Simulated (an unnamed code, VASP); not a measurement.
# GaAs (2H polytype (invented)) in two plane-wave programs, part 2 of 2

Wanted: the spread between two codes on one cell, functional and k mesh. The cell is generated by rule, not measured, and may not be a known phase. The cell is taken from a series of runs on this material, whose earlier steps may have relaxed, scaled, displaced or heated it; both programs get it as it stands.

VASP 6.6.1 and the unnamed code.

So far: Starting point; VASP: relaxation of cell and atoms, r2SCAN, pair 1.

**3. The unnamed code: relaxation of cell and atoms, r2SCAN, pair 1**

Level of this step: the unnamed code beside VASP: Kohn-Sham DFT, plane waves, r2SCAN (unnamed code).

The unnamed code runs on its PAW soft_1 files.

The same cell, functional and mesh now go to the unnamed code, which takes its cutoff from its data sets.

The input, input.yaml:

```yaml
crystal:
  lattice:
    - [3.9931383212, 0.0, 0.0]
    - [-1.9965691606, 3.458159227, 0.0]
    - [0.0, 0.0, 6.5840448342]
  atoms:
    - { symbol: Ga, position: [0.3333333333, 0.6666666667, 0.0005997267] }
    - { symbol: Ga, position: [0.6666666667, 0.3333333333, 0.5005997267] }
    - { symbol: As, position: [0.3333333333, 0.6666666667, 0.3744002733] }
    - { symbol: As, position: [0.6666666667, 0.3333333333, 0.8744002733] }
kpoints:
  mp_grid: { grid: [9, 9, 4] }
hamiltonian:
  xc: r2scan
  pseudopotentials: { kind: paw, paw: { folder: soft_1 } }
scf:
  occupations: { method: fixed }
output:
  forces: true
  stress: true
  eigenvalues: true
relax:
  adjacent_minimum: "off"
  f_tol: 0.001
  max_steps: 60
  cell: { stress_tol: 0.01 }
```

Command:

```
$ dft run input.yaml --threads 4 --pin off --max-ram 9216MiB --backend cpu --events-out ev --progress --plain --runs-dir out
```

Numbers of over 12 decimals in the logs are rounded to 6 here.

What it wrote:

```text
Engine: dft, x86_64-unknown-linux-gnu
Pseudopotentials: kind: paw
Pseudopotential: Ga, paw, valence charge 13, recommended cutoff 500 eV (meta_gga), soft_1/Ga.paw
Pseudopotential: As, paw, valence charge 15, recommended cutoff 500 eV (meta_gga), soft_1/As.paw
Functional definition: r2SCAN
  parameter k0 = 0.174
  parameter k1 = 0.065
  parameter a1 = 4.9479
  exchange = r2scan_x(k0 = k0, k1 = k1, a1 = a1)
  correlation = r2scan_c
Crystal: 4 atoms, lattice volume = 90.918 Å³
Basis set: ecut = 500 eV, 2311 PW (Γ), exchange–correlation on 120×120×200 points (64 copies of the dense FFT grid, shifted against one another)
Bands: 34, of which v1, the nominal top of the filled ones, is band 28 counted from 1 (27 counted from 0)
Symmetry: 12 space group operations
Space group: P63mc (ITA 186), of the structure as read, at distance tolerance 4.5e-5 Å
k-points: 36 of 324 (time reversal used)
Non-local potential: Ga, projectors of the file, l = 0: 2, l = 1: 2, l = 2: 3, l = 3: 1
Non-local potential: As, projectors of the file, l = 0: 2, l = 1: 2, l = 2: 3, l = 3: 1
PAW form: soft (Blöchl's): semilocal exchange-correlation on the pseudo side does not see the compensation charge
PAW frozen core: Ga, regenerated for the run's functional (the file was generated under x = pbe(κ = 0.804, μ = 0.219515), c = pbe(β = 0.066725))
PAW frozen core: As, regenerated for the run's functional (the file was generated under x = pbe(κ = 0.804, μ = 0.219515), c = pbe(β = 0.066725))
PAW one-centre angular grid: Ga, 590 points (default); XC on 160 Gauss nodes
PAW one-centre angular grid: As, 590 points (default); XC on 160 Gauss nodes
Initial density: superposition of atomic densities (chi_scale 0.1, normalization cell, long waves kept (reshape's long-wave potential 0.00 eV rms))
Initial wavefunctions: pseudopotential atomic-orbital guess
Functional: x = r2scan, c = r2scan; τ floored in thin density (d = 2e-4 eV/Å³)
iter 1 solved again at ethr=2.03e-3 eV; its pass at ethr=3.10e-3 eV (dr2=1.14e0 eV) is discarded
SCF iter   1: F=—  HF=-17311.497580 eV  |F-HF|=—  |Δ(HF+E_count)|=         —  Δρ=4.90e-2  dr2=1.14e0  dr2_τ=1.10e-2  ethr=2.03e-3  ⟨swp⟩=1.0  Hψ=5850  notcnv=0  defer=51
preconditioner: auto → Resta (q_TF=auto, 2.517 Å⁻¹)  ε∞=3.2  [insulator: Δε(μ)=0.801 eV  Ē_g=15.681 eV  n_scr=22 (ndim 8)  ℏωp=23.4 eV  f_vac=0.014  ε∞_Penn≈3.2]
SCF iter   2: F=—  HF=-17311.505957 eV  |F-HF|=—  |Δ(HF+E_count)|=   8.38e-3  Δρ=2.66e-2  dr2=3.91e-1  dr2_τ=1.73e-3  ethr=2.03e-3  ⟨swp⟩=2.0  Hψ=1251  notcnv=0  defer=138
SCF iter   3: F=—  HF=-17311.521332 eV  |F-HF|=—  |Δ(HF+E_count)|=   1.54e-2  Δρ=5.38e-3  dr2=2.64e-2  dr2_τ=3.50e-4  ethr=6.98e-4  ⟨swp⟩=2.0  Hψ=1881  notcnv=0  defer=138
SCF iter   4: F=—  HF=-17311.497213 eV  |F-HF|=—  |Δ(HF+E_count)|=   2.41e-2  Δρ=2.43e-3  dr2=4.42e-3  dr2_τ=3.28e-5  ethr=4.71e-5  ⟨swp⟩=3.9  Hψ=2303  notcnv=0  defer=141
SCF iter   5: F=—  HF=-17311.499129 eV  |F-HF|=—  |Δ(HF+E_count)|=   1.92e-3  Δρ=5.47e-4  dr2=1.82e-4  dr2_τ=6.71e-6  ethr=7.88e-6  ⟨swp⟩=3.1  Hψ=2231  notcnv=0  defer=143
SCF iter   6: F=—  HF=-17311.498920 eV  |F-HF|=—  |Δ(HF+E_count)|=   2.09e-4  Δρ=2.29e-4  dr2=2.82e-5  dr2_τ=5.99e-7  ethr=3.25e-7  ⟨swp⟩=2.0  Hψ=2255  notcnv=0  defer=142
SCF iter   7: F=—  HF=-17311.498942 eV  |F-HF|=—  |Δ(HF+E_count)|=   2.19e-5  Δρ=7.46e-5  dr2=4.47e-6  dr2_τ=5.27e-8  ethr=5.03e-8  ⟨swp⟩=2.0  Hψ=1872  notcnv=0  defer=51
SCF iter   8: F=—  HF=-17311.498947 eV  |F-HF|=—  |Δ(HF+E_count)|=   5.00e-6  Δρ=1.46e-5  dr2=2.04e-7  dr2_τ=2.99e-9  ethr=7.98e-9  ⟨swp⟩=2.0  Hψ=1821  notcnv=0  defer=52
SCF iter   9: F=-17311.498947 eV  HF=-17311.498947 eV  |F-HF|=2.68e-9  |Δ(HF+E_count)|=   1.67e-7  Δρ=3.33e-6  dr2=7.11e-9  dr2_τ=9.72e-11  ethr=1.79e-10  ⟨swp⟩=9.7  Hψ=5861  notcnv=0
SCF 1 converged in 9 iterations: F = -17311.498947 eV  dr2 = 7.11e-9
  greatest PAW one-centre occupation: 0.999 electrons in one spin orbital (limit 2), on the As atom at site 3 (counted from 0), in its partial waves of l = 2
relax step   1: F+E_penalty+E_count = -17311.49894708 eV  Δ(F+E_penalty+E_count) = +0.000e0 eV  max|allowed force component| = 4.645e-3 eV/Å  Δτ_max = 0.0000 Å  P = +0.007 GPa  Ω = 90.918 Å³  (9 SCF iters, dr2 threshold 1.00e-7 eV, accepted)
[...]
relax step   2: F+E_penalty+E_count = -17311.49894814 eV  Δ(F+E_penalty+E_count) = -1.058e-6 eV  max|allowed force component| = 1.457e-3 eV/Å  Δτ_max = 0.0001 Å  P = +0.001 GPa  Ω = 90.926 Å³  energy of the carried Pulay correction = -1.990e-6 eV  (3 SCF iters, dr2 threshold 3.19e-9 eV, accepted)
[...]
relax step   3: F+E_penalty+E_count = -17311.49894811 eV  Δ(F+E_penalty+E_count) = +2.331e-8 eV  max|allowed force component| = 3.174e-4 eV/Å  Δτ_max = 0.0001 Å  P = +0.000 GPa  Ω = 90.927 Å³  energy of the carried Pulay correction = -2.223e-6 eV  (5 SCF iters, dr2 threshold 1.33e-10 eV, accepted)
[...]
relax step   4: F+E_penalty+E_count = -17311.49894926 eV  Δ(F+E_penalty+E_count) = -1.150e-6 eV  max|allowed force component| = 3.163e-4 eV/Å  Δτ_max = 0.0000 Å  P = +0.000 GPa  Ω = 90.927 Å³  stress off target by 1.92e-3 GPa  SCF on the basis re-selected at this cell (its energy is not comparable with the rows above)  (4 SCF iters)
basis re-selected at this cell: Δ(F+E_penalty+E_count) = -1.150e-6 eV, ΔP = +0.000 GPa vs the last step (what re-selecting the basis moved, of the pressure what is left beyond the Pulay correction that the steps carried, after the strain that the cell walked since its last selection, with what the two solves' SCF thresholds leave and, on support functions, any second-order correction that the steps lacked; it is no m [...]
SCF converged after 4 iterations
Free energy (F): -17311.498949 eV
Harris-Foulkes:  -17311.498949 eV  (|F-HF|=3.64e-12)
Internal energy: -17311.498949 eV  (E = F + TS)
E sigma→0 (E₀):  -17311.498949 eV
Fermi energy:    7.692610 eV
--- Per-component energies (eV) ---
  E_band       = -680.937711
  E_kinetic    = 417.664922
  E_local      = -7354.743064  (includes V_loc(G=0)·N_el)
  E_nonlocal   = -968.224662
  E_hartree    = 4286.678407
  E_xc         = -247.081168
  E_vxc        = -271.795681  (∫ρ·V_xc dr)
  E_paw        = -8062.602140  (= ΣΔE_a)
  E_vpaw       = -1091.433492  (= ΣTr[D̂ρ^β])
  E_aug_tail   = 0.000107  (compensation charges beyond the density's cutoff)
  E_vtau       = 14.237356  (kinetic-family band-sum trace: ∫τ·v_τ [+ j·A + Jᵃ·Aᵃ] dr)
  E_ewald      = -5378.970432
  E_core_change = -4.220919  (= ΣΔE_core)
  E_smearing   = -0.000000  (= −TS)
  E_closure    = 0.000000  (closes the sum)
  Σ components = -17311.498949   (vs F -17311.498949, Δ=0.00e0)
--- Forces (eV/Å), atoms counted from 1 ---
  atom   1  Ga    -0.00000000    -0.00000000     0.00031620
  atom   2  Ga     0.00000000     0.00000000     0.00031620
  atom   3  As    -0.00000000     0.00000000    -0.00031641
  atom   4  As     0.00000000    -0.00000000    -0.00031641
  max |Σ_I F_I| component: 4.21e-7 eV/Å
--- Stress (GPa, compression-positive) ---
       -0.000861      -0.000000      -0.000000
       -0.000000      -0.000861       0.000000
       -0.000000       0.000000       0.001924
  P = ⅓ Tr σ = 0.0001 GPa (0.001 kbar)
--- Band table (eV; the first three rows and the last of 36) ---
  k-point 0: bands = [... 24 lower, 6.4001, 7.5016, 7.6926, 7.6926, 8.6677, 8.7814, 11.4862, 11.4862, ... 2 higher]
  k-point 1: bands = [... 24 lower, 6.5515, 6.5515, 7.4500, 7.4500, 8.9810, 9.8698, 11.7293, 11.7293, ... 2 higher]
  k-point 2: bands = [... 24 lower, 6.9583, 6.9583, 6.9583, 6.9583, 9.5276, 9.5276, 12.3351, 12.3351, ... 2 higher]
  k-point 35: bands = [... 24 lower, 3.7358, 3.7358, 5.8723, 5.8723, 10.1057, 10.1057, 12.7753, 12.7753, ... 2 higher]
--- Relaxed structure (3 steps of the walk, 3 accepted, 1 SCFs on fresh bases) ---
  F+E_penalty+E_count = -17311.49894926 eV   max|allowed force component| = 3.163e-4 eV/Å   (the final SCF, on the basis selected at the relaxed cell)
  cell:  # Å, volume = 90.9273 Å³
    - [3.993078, 0, 0]
    - [-1.996539, 3.458107, 0]
    - [0, 0, 6.584884]
  atoms:
    - { symbol: Ga, position: [0.333333, 0.666667, 0.000567703] }
    - { symbol: Ga, position: [0.666667, 0.333333, 0.500568] }
    - { symbol: As, position: [0.333333, 0.666667, 0.374432] }
    - { symbol: As, position: [0.666667, 0.333333, 0.874432] }
```

Elapsed: 21 s, on 4 threads of Intel Xeon Platinum 8259CL at 2.50GHz (Skylake/Cascade Lake), shared host; peak memory 0.81 GiB.

**4. Side by side**

Known differences besides the potentials themselves: VASP keeps PBE cores, the unnamed code makes them for the functional; fixed occupations in the unnamed code, narrow Gaussian smearing in VASP; the data sets hold 56 valence electrons in the unnamed code (on its PAW soft_1 files) and 36 in VASP; the cutoff is 500 eV in the unnamed code and 550 eV in VASP; the unnamed code adds a Pulay correction to the stress that steers its cell, VASP none. Total energies have different zeros and are not compared.

The two programs side by side:

| quantity | unnamed code | VASP | difference |
| --- | --- | --- | --- |
| volume (Å³) | 90.93 | 91.09 | -0.18 % |
| edge a after relaxation, in the typed setting (Å) | 3.993 | 3.995 | -0.05 % |
| edge c after relaxation, in the typed setting (Å) | 6.585 | 6.590 | -0.07 % |

**5. VASP: relaxation of cell and atoms, r2SCAN, pair 2**

The relaxed volume is the usual yardstick between codes: in a stiff, nearly cubic crystal its relative difference is about their pressure difference at one cell divided by the bulk modulus.

The input, INCAR:

```
SYSTEM = GaAs
PREC = Accurate
ENCUT = 550
EDIFF = 1E-07
NELM = 120
ISMEAR = 0
SIGMA = 0.02
LREAL = .FALSE.
ALGO = Normal
METAGGA = R2SCAN
LASPH = .TRUE.
NBANDS = 24
LORBIT = 11
LWAVE = .FALSE.
LCHARG = .FALSE.
ISIF = 3
IBRION = 2
NSW = 80
EDIFFG = -0.005
GGA_COMPAT = .FALSE.
NELMIN = 4
EFERMI = MIDGAP
LMIXTAU = .TRUE.
KPAR = 2
```

The input, POSCAR:

```
GaAs
1.0
    3.9980000000      0.0000000000      0.0000000000
   -1.9990000000      3.4623700000      0.0000000000
    0.0000000000      0.0000000000      6.5287070000
Ga As
2 2
Direct
    0.3333333815      0.6666667629      0.0000000000
    0.6666666185      0.3333332371      0.4999999234
    0.3333333815      0.6666667629      0.3749999809
    0.6666666185      0.3333332371      0.8750000574
```

The input, KPOINTS:

```
Automatic mesh
0
Gamma
9 9 4
0 0 0
```

PAW data sets: Ga_d and As (PBE family, release 64).

Command:

```
$ mpirun -np 2 vasp_std
```

What it wrote:

```text
[banner, memory and clock lines left out]
running    2 mpi-ranks, on    1 nodes
[...]
[... a notice as in an earlier step ...]

 LDA part: xc-table for (None), standard interpolation
 POSCAR, INCAR and KPOINTS ok, starting setup
[...]
entering main loop
       N       E                     dE             d eps       ncg     rms          rms(c)
DAV:   1     0.215052963012E+03    0.21505E+03   -0.18409E+04  1736   0.226E+03
DAV:   2    -0.293056650873E+02   -0.24436E+03   -0.23767E+03  1872   0.495E+02
DAV:   3    -0.574471248297E+02   -0.28141E+02   -0.27927E+02  2120   0.129E+02
DAV:   4    -0.582083346336E+02   -0.76121E+00   -0.76065E+00  2032   0.237E+01
[...]
DAV:  21    -0.540607778190E+02   -0.79928E-05   -0.31827E-06  1816   0.132E-02    0.275E-03
DAV:  22    -0.540607768377E+02    0.98134E-06   -0.10757E-06  1768   0.936E-03    0.472E-04
DAV:  23    -0.540607768684E+02   -0.30706E-07   -0.16884E-07  1440   0.372E-03
   1 F= -.54060777E+02 E0= -.54060777E+02  d E =-.540608E+02
[... from here on, the cycles between the ionic steps are left out ...]
   2 F= -.54063664E+02 E0= -.54063664E+02  d E =-.288749E-02
   3 F= -.54064092E+02 E0= -.54064092E+02  d E =-.331560E-02
   4 F= -.54064091E+02 E0= -.54064091E+02  d E =-.331436E-02
   5 F= -.54064543E+02 E0= -.54064543E+02  d E =-.451896E-03
   6 F= -.54064631E+02 E0= -.54064631E+02  d E =-.539972E-03
   7 F= -.54064639E+02 E0= -.54064639E+02  d E =-.547786E-03
[...]
reached required accuracy - stopping structural energy minimisation
```

Parts of OUTCAR (step 5):

```text
  Total       -0.0002637     -0.0002637     -0.0015501      0.0000000      0.0000000     -0.0000000
  in kB       -0.0046386     -0.0046386     -0.0272632      0.0000000      0.0000000     -0.0000000
  external PRESSURE =      -0.0121801 kB  Pullay stress =       0.0000000 kB

 POSITION                                       TOTAL-FORCE (eV/Angst)
 -----------------------------------------------------------------------------------
      0.00000      2.30667      0.00386        -0.000000      0.000000      0.000052
      1.99763      1.15333      3.29884         0.000000      0.000000      0.000052
      0.00000      2.30667      2.46739        -0.000000      0.000000     -0.000052
      1.99763      1.15333      5.76237         0.000000     -0.000000     -0.000052
 -----------------------------------------------------------------------------------
    total drift:                                0.000000      0.000001     -0.001384

  FREE ENERGIE OF THE ION-ELECTRON SYSTEM (eV)
  ---------------------------------------------------
  free  energy   TOTEN  =       -54.0646390102 eV

  energy  without entropy=      -54.0646390102  energy(sigma->0) =      -54.06463901

[... 2 parts as in an earlier step ...]

[... 2 further parts left out ...]
[key lines of the parts left out:]
E-fermi :   4.1711
```

**6. The unnamed code: relaxation of cell and atoms, r2SCAN, pair 2**

The same cell, functional, mesh and smearing now go to the unnamed code, which takes its cutoff from its data sets.

The cell is taken from a series of runs on this material, whose earlier steps may have relaxed, scaled, displaced or heated it; both programs get it as it stands.

The input, input.yaml:

```yaml
crystal:
  lattice:
    - [3.998, 0.0, 0.0]
    - [-1.999, 3.46237, 0.0]
    - [0.0, 0.0, 6.528707]
  atoms:
    - { symbol: Ga, position: [0.333333, 0.666667, 0.0] }
    - { symbol: Ga, position: [0.666667, 0.333333, 0.5] }
    - { symbol: As, position: [0.333333, 0.666667, 0.375] }
    - { symbol: As, position: [0.666667, 0.333333, 0.875] }
kpoints:
  mp_grid: { grid: [9, 9, 4] }
hamiltonian:
  xc: r2scan
  pseudopotentials: { kind: paw, paw: { folder: soft_1 } }
scf:
  occupations: { method: gaussian, width: 0.02 }
output:
  forces: true
  stress: true
  eigenvalues: true
  write_density: true
  write_potential: true
  elf: true
  volumetric_format: npy
relax:
  adjacent_minimum: "off"
  f_tol: 0.005
  max_steps: 80
  cell: { stress_tol: 0.05 }
```

Command:

```
$ dft run input.yaml --threads 4 --pin off --max-ram 9216MiB --backend cpu --events-out ev --progress --plain --runs-dir out
```

What it wrote:

```text
[...]
cell:  # Å, volume = 90.9185 Å³
    - [3.993138, 0, 3.766008084304174e-18]
    - [-1.996569, 3.458159, -1.8830040421520883e-18]
    - [6.1498653814788496e-18, 0, 6.584045]
  atoms:
    - { symbol: Ga, position: [0.333333, 0.666667, 0.000599727] }
    - { symbol: Ga, position: [0.666667, 0.333333, 0.500600] }
    - { symbol: As, position: [0.333333, 0.666667, 0.374400] }
    - { symbol: As, position: [0.666667, 0.333333, 0.874400] }
[key lines of the parts left out:]
SCF converged after 5 iterations
Free energy (F): -17311.498947 eV
Fermi energy:    8.182359 eV
P = ⅓ Tr σ = 0.0067 GPa (0.067 kbar)
```

It took 29 s on 4 threads of Intel Xeon Platinum 8259CL at 2.50GHz (Skylake/Cascade Lake), shared host; peak memory 0.8 GiB.

**7. Side by side**

What differs besides the data sets and the points named for the pairs above, as far as they apply: the data sets hold 56 valence electrons in the unnamed code (on its PAW soft_1 files) and 36 in VASP. Total energies have different zeros and are not compared.

The two programs side by side:

| quantity | unnamed code | VASP | difference |
| --- | --- | --- | --- |
| volume (Å³) | 90.92 | 91.10 | -0.20 % |
| edge a after relaxation, in the typed setting (Å) | 3.993 | 3.995 | -0.06 % |
| edge c after relaxation, in the typed setting (Å) | 6.584 | 6.590 | -0.09 % |

**8. Results**

- difference in volume (relaxation of cell and atoms, r2SCAN, pair 1): -0.18 %
- difference in volume (relaxation of cell and atoms, r2SCAN, pair 2): -0.20 %

In words: The difference in volume is -0.20 % (relaxation of cell and atoms, r2SCAN, pair 2), within the 1.2 % picked in this series as the mark of a large difference, as far as the stopping tolerances let one tell. The data sets hold unlike numbers of valence electrons (56 in the unnamed code and 36 in VASP), so part of the differences may come from the potentials. How closely two codes agree says nothing of how well the functional describes the real material.

[Lines on the potential files, build, host, timing and source positions are cut from VASP's logs without a mark.]

[Logs are printed without paths, hosts, clocks, repeated set-up lines and the standing remarks that a program may print on its own settings, such as how far it seeks lower states.]

[Hosts, paths, dates, database ids (printed as entryN), source tags and the programs' standing remarks are cut or masked in the printed files.]

[VASP runs that did not converge can be left out without a line of their own.]
